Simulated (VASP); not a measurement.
All values below come from PBE GGA, VASP's PBE PAW potentials (set 64) (plane waves; VASP 6.6.1).

The input files of a VASP run:

KPOINTS:
```
Automatic
0
gamma
 5 5 5
```

### INCAR
```
SYSTEM=CaF2
PREC=Accurate
ISIF=2   ! forces and stress, cell fixed
ENCUT=520
ALGO=Normal
SIGMA=0.05   ! width (eV)
NELM=100   ! most electronic steps
IBRION=2   ! conjugate gradients
ISMEAR=0   ! Gaussian
LCHARG=.False.
LWAVE=.False.
GGA=PE
LASPH=.True.
EDIFF=1E-6   ! SCF stop (eV)
LREAL=.False.
NSW=40
EDIFFG=-0.01
```

### POSCAR
```
CaF2
1.0
  0.0000000000   2.7846000000   2.7846000000
  2.7846000000   0.0000000000   2.7846000000
  2.7846000000   2.7846000000   0.0000000000
Ca F
1 2
direct
 -0.0125691302   0.0125691302   0.0305250305
  0.2500000000   0.2500000000   0.2500000000
  0.7500000000   0.7500000000   0.7500000000
```

POTCAR, in this order: Ca_sv F (PBE.64 set). Program: vasp_std.

Output

OSZICAR:
```
       N       E                     dE             d eps       ncg     rms          rms(c)
DAV:   1     0.218133765725E+03    0.21813E+03   -0.13559E+04  1248   0.150E+03
DAV:   2    -0.910914420785E+01   -0.22724E+03   -0.22443E+03  1576   0.395E+02
DAV:   3    -0.182147503694E+02   -0.91056E+01   -0.90978E+01  1448   0.877E+01
DAV:   4    -0.186351425128E+02   -0.42039E+00   -0.42028E+00  2192   0.137E+01
DAV:   5    -0.186375224131E+02   -0.23799E-02   -0.23799E-02  1400   0.119E+00    0.807E+00
DAV:   6    -0.172766145378E+02    0.13609E+01   -0.75610E+00  1296   0.192E+01    0.318E+00
DAV:   7    -0.172817709198E+02   -0.51564E-02   -0.20121E-01  1696   0.404E+00    0.170E+00
DAV:   8    -0.173009695553E+02   -0.19199E-01   -0.36869E-02  1616   0.234E+00    0.196E-01
DAV:   9    -0.173056993743E+02   -0.47298E-02   -0.90723E-03  1688   0.739E-01    0.144E-01
DAV:  10    -0.173065817668E+02   -0.88239E-03   -0.14858E-03  1384   0.307E-01    0.271E-02
DAV:  11    -0.173065980007E+02   -0.16234E-04   -0.89266E-05  1808   0.805E-02    0.146E-02
DAV:  12    -0.173066061569E+02   -0.81562E-05   -0.21349E-05  1392   0.453E-02    0.366E-03
DAV:  13    -0.173066063793E+02   -0.22237E-06   -0.39655E-06  1784   0.161E-02
   1 F= -.17306606E+02 E0= -.17306606E+02  d E =-.173066E+02
       N       E                     dE             d eps       ncg     rms          rms(c)
DAV:   1    -0.173129921166E+02   -0.63860E-02   -0.27278E+00  1248   0.187E+01    0.390E-01
DAV:   2    -0.173194676621E+02   -0.64755E-02   -0.80407E-02  1344   0.305E+00    0.186E-01
DAV:   3    -0.173192085849E+02    0.25908E-03   -0.14123E-03  1960   0.350E-01    0.913E-02
DAV:   4    -0.173191085916E+02    0.99993E-04   -0.28290E-04  1552   0.184E-01    0.125E-02
DAV:   5    -0.173191131596E+02   -0.45680E-05   -0.41372E-05  1840   0.552E-02    0.797E-03
DAV:   6    -0.173191130165E+02    0.14315E-06   -0.14855E-06  1096   0.154E-02
   2 F= -.17319113E+02 E0= -.17319113E+02  d E =-.125066E-01
       N       E                     dE             d eps       ncg     rms          rms(c)
DAV:   1    -0.172746796846E+02    0.44433E-01   -0.24600E+01  1248   0.561E+01    0.118E+00
DAV:   2    -0.173376992789E+02   -0.63020E-01   -0.76706E-01  1328   0.921E+00    0.590E-01
DAV:   3    -0.173353358067E+02    0.23635E-02   -0.17074E-02  2056   0.116E+00    0.281E-01
DAV:   4    -0.173344104421E+02    0.92536E-03   -0.24076E-03  1528   0.525E-01    0.634E-02
DAV:   5    -0.173344314125E+02   -0.20970E-04   -0.47058E-04  1968   0.186E-01    0.242E-02
DAV:   6    -0.173344304001E+02    0.10124E-05   -0.24196E-05  1392   0.571E-02    0.948E-03
DAV:   7    -0.173344318652E+02   -0.14651E-05   -0.66564E-06  1688   0.248E-02    0.220E-03
DAV:   8    -0.173344319264E+02   -0.61175E-07   -0.17433E-07   800   0.433E-03
   3 F= -.17334432E+02 E0= -.17334432E+02  d E =-.278255E-01
       N       E                     dE             d eps       ncg     rms          rms(c)
DAV:   1    -0.173343899710E+02    0.41894E-04   -0.17425E-02  1248   0.150E+00    0.312E-02
DAV:   2    -0.173344311312E+02   -0.41160E-04   -0.51243E-04  1376   0.243E-01    0.146E-02
DAV:   3    -0.173344295439E+02    0.15872E-05   -0.82207E-06  1872   0.267E-02    0.729E-03
DAV:   4    -0.173344288886E+02    0.65536E-06   -0.16026E-06  1096   0.147E-02
   4 F= -.17334429E+02 E0= -.17334429E+02  d E =-.278225E-01
       N       E                     dE             d eps       ncg     rms          rms(c)
DAV:   1    -0.173343938232E+02    0.35721E-04   -0.26224E-01  1248   0.468E+00    0.522E-02
DAV:   2    -0.173348154049E+02   -0.42158E-03   -0.44883E-03  1360   0.648E-01    0.290E-02
DAV:   3    -0.173348008474E+02    0.14557E-04   -0.45478E-05  1784   0.646E-02    0.187E-02
DAV:   4    -0.173347894641E+02    0.11383E-04   -0.38337E-05  1704   0.714E-02    0.257E-03
DAV:   5    -0.173347901874E+02   -0.72329E-06   -0.70615E-06  1392   0.226E-02
   5 F= -.17334790E+02 E0= -.17334790E+02  d E =-.361299E-03
       N       E                     dE             d eps       ncg     rms          rms(c)
DAV:   1    -0.173343479222E+02    0.44154E-03   -0.39138E-01  1248   0.572E+00    0.642E-02
DAV:   2    -0.173349793767E+02   -0.63145E-03   -0.67200E-03  1384   0.793E-01    0.350E-02
DAV:   3    -0.173349578143E+02    0.21562E-04   -0.66695E-05  1784   0.781E-02    0.225E-02
DAV:   4    -0.173349411477E+02    0.16667E-04   -0.55961E-05  1696   0.861E-02    0.310E-03
DAV:   5    -0.173349422364E+02   -0.10887E-05   -0.10370E-05  1400   0.275E-02    0.296E-03
DAV:   6    -0.173349422039E+02    0.32511E-07   -0.12591E-07   784   0.397E-03
   6 F= -.17334942E+02 E0= -.17334942E+02  d E =-.513315E-03
```

File OUTCAR:
```
------------------------ aborting loop because EDIFF is reached ----------------------------------------
  FORCE on cell =-STRESS in cart. coord.  units (eV):
  Direction    XX          YY          ZZ          XY          YZ          ZX
  --------------------------------------------------------------------------------------
  Total       -0.5743496     -0.5744833     -0.5742707      0.0003071      0.0000000      0.0000000
  in kB      -21.3092652    -21.3142228    -21.3063368      0.0113944      0.0000000      0.0000000
  external PRESSURE =     -21.3099416 kB  Pullay stress =       0.0000000 kB
  volume of cell :       43.18
      direct lattice vectors                 reciprocal lattice vectors
     0.000000000  2.784600000  2.784600000    -0.179559003  0.179559003  0.179559003
     2.784600000  0.000000000  2.784600000     0.179559003 -0.179559003  0.179559003
     2.784600000  2.784600000  0.000000000     0.179559003  0.179559003 -0.179559003
 POSITION                                       TOTAL-FORCE (eV/Angst)
 -----------------------------------------------------------------------------------
      0.03992      2.80094      2.78460         0.000286      0.001107      0.000000
      1.43234      1.40913      1.39220        -0.000143     -0.000553      0.000479
      4.21694      4.19373      4.17700        -0.000143     -0.000553     -0.000479
 -----------------------------------------------------------------------------------
    total drift:                               -0.000223      0.001194     -0.000002
  FREE ENERGIE OF THE ION-ELECTRON SYSTEM (eV)
  ---------------------------------------------------
  free  energy   TOTEN  =       -17.3349422039 eV

  energy  without entropy=      -17.3349422039  energy(sigma->0) =      -17.33494220

 reached required accuracy - stopping structural energy minimisation
```
(Selected blocks of OUTCAR.)

File CONTCAR:
```
CaF2
   1.00000000000000
     0.0000000000000000    2.7846000000000002    2.7846000000000002
     2.7846000000000002    0.0000000000000000    2.7846000000000002
     2.7846000000000002    2.7846000000000002    0.0000000000000000
  Ca              F
     1     2
Direct
     0.9957674123260064    0.0042325876739935    0.0101019915169905
     0.2458140592678986    0.2541506017939044    0.2602291889606040
     0.7458493982060955    0.7541859407321014    0.7601938500224070
```

The compound is CaF2 in the fluorite structure. In the starting cell atoms are displaced from their ideal sites. This run relaxes the ions in a fixed cell. Symmetry was kept, so distortions that lower it aren't found.
